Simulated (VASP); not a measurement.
A convergence study with VASP on NiO (rock salt, AFM-II order): one setting is varied, all else stays as given below, so the limit is that of these other settings. Each run relaxes cell and ions from the cell shown. The basis is that of the starting cell, so low cut-offs carry a Pulay error.

```
NiO
1.0
    4.18000     2.09000     2.09000
    2.09000     4.18000     2.09000
    2.09000     2.09000     4.18000
Ni O
2 2
Direct
  0.00000   0.00000   0.00000
  0.50000   0.50000   0.50000
  0.25000   0.25000   0.25000
  0.75000   0.75000   0.75000
```
Starting moments (μB, in the order of the record's atoms Ni Ni O O): 2.0 -2.0 0.0 0.0.

Method: PBE GGA, VASP's PBE PAW potentials (set 64) (plane waves; VASP). The tightest run used: 800 eV cut-off, 8×8×8 Γ-centred mesh, Gaussian smearing of 0.050 eV, potentials Ni O.

```json
[
 {"setting": "ENCUT = 250", "relaxed volume (Å³/atom)": "7.426", "E (eV/atom)": "-6.4279", "plane waves": "342"},
 {"setting": "ENCUT = 300", "relaxed volume (Å³/atom)": "8.166", "E (eV/atom)": "-6.0728", "plane waves": "450"},
 {"setting": "ENCUT = 350", "relaxed volume (Å³/atom)": "8.656", "E (eV/atom)": "-5.9199", "plane waves": "563"},
 {"setting": "ENCUT = 400", "relaxed volume (Å³/atom)": "8.969", "E (eV/atom)": "-5.8816", "plane waves": "674"},
 {"setting": "ENCUT = 450", "relaxed volume (Å³/atom)": "9.141", "E (eV/atom)": "-5.8728", "plane waves": "814"}
]
```

**Question.** These are the cheaper rows. Estimate the results at ENCUT = 800, and how far the last row shown lies from them.

**Answer.** 
```json
[
 {"quantity": "relaxed volume (Å³/atom)", "tightest run": "9.202", "last row shown is off by": "-0.061"},
 {"quantity": "E (eV/atom)", "tightest run": "-5.8743", "last row shown is off by": "0.0015"}
]
```

Left out are rungs that failed or repeat a setting and relaxations that didn't move; long series are thinned to 24 rows.

The compound is NiO in the rock salt, AFM-II order structure.
